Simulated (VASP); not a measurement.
NaBe3 (a cell with a defect): density of states with RPBE

Crystal: NaBe3 (a cell with a defect).

```xyz
4
Lattice="4.0287 2.3583 -0.0455 -1.3496 2.3699 -0.0014 -0.0343 -0.0224 4.1187" Properties=species:S:1:pos:R:3 pbc="T T T"
Na   -0.0281    1.5975    1.0428
Be    1.3378    3.8915    1.0795
Be    0.0485    3.1845    3.1029
Be    2.6758    3.0599    3.0356
```

The cell was built by a generator and needn't be a form met in nature.

| Quantity | Value |
| --- | --- |
| Program | VASP 6.6.1 |
| Task | density of states |
| Functional | RPBE |
| Potentials or basis | VASP PAW PBE potentials, release 64 (Na_pv, Be) |
| Cutoff | 520 eV |
| k mesh | 4 × 7 × 5 |
| Occupations | fermi-dirac, width 0.1 eV |
| Spin | no spin polarisation |
| Dipole correction | no |
| k mesh for the DOS | 6 × 11 × 8 |
| Occupations for the DOS | tetrahedron |
| Further INCAR settings | ALGO = Fast; EDIFF = 1e-06 |

The valence electrons inside the program's atomic spheres are Na 6.19; Be 0.86, 0.84, 0.80.

Levels at points of the mesh, in eV from the Fermi level:
| k point | band 3 | band 4 | band 5 | band 6 | band 7 | band 8 | band 9 | band 10 |
| --- | --- | --- | --- | --- | --- | --- | --- | --- |
| (0.00, 0.00, 0.00) | -23.30 | -7.77 | -2.32 | -1.61 | -1.41 | 1.62 | 3.87 | 6.01 |
| (0.50, 0.00, 0.00) | -23.30 | -6.76 | -5.62 | -0.96 | 1.48 | 1.94 | 2.33 | 5.67 |
| (0.00, 0.00, 0.50) | -23.30 | -6.25 | -5.47 | -1.55 | -0.41 | 0.64 | 3.17 | 8.01 |
| (0.50, 0.00, 0.50) | -23.30 | -5.41 | -4.62 | -4.22 | -2.79 | 5.96 | 6.74 | 7.06 |

States per cell in windows of 1 eV (zero at the Fermi level; states under -8 eV left out):
```
from (eV)  total  Be3_p  Be2_p  Be4_p  Be3_s  Be4_s  Be2_s
     -8.0   0.20   0.00   0.00   0.00   0.02   0.02   0.02
     -7.0   0.59   0.01   0.01   0.01   0.05   0.07   0.06
     -6.0   0.57   0.02   0.02   0.02   0.05   0.06   0.04
     -5.0   0.89   0.03   0.03   0.05   0.07   0.05   0.08
     -4.0   0.99   0.05   0.05   0.07   0.07   0.05   0.07
     -3.0   1.19   0.09   0.09   0.11   0.05   0.04   0.05
     -2.0   1.18   0.11   0.11   0.11   0.04   0.03   0.03
     -1.0   1.38   0.14   0.16   0.09   0.05   0.03   0.04
      0.0   0.99   0.11   0.12   0.06   0.04   0.02   0.02
      1.0   1.20   0.12   0.12   0.08   0.06   0.06   0.03
      2.0   1.36   0.14   0.12   0.11   0.06   0.06   0.05
      3.0   1.49   0.18   0.12   0.13   0.06   0.08   0.04
      4.0   1.11   0.15   0.10   0.10   0.03   0.05   0.04
      5.0   0.56   0.07   0.06   0.06   0.02   0.02   0.01
      6.0   0.24   0.03   0.03   0.03   0.01   0.01   0.00
      7.0   0.06   0.01   0.01   0.01   0.00   0.00   0.00
```

Run time: 120 s on 1 thread of AMD EPYC 7R43 64-Core Processor (Zen 3), on a shared host, peak memory 0.21 GiB.
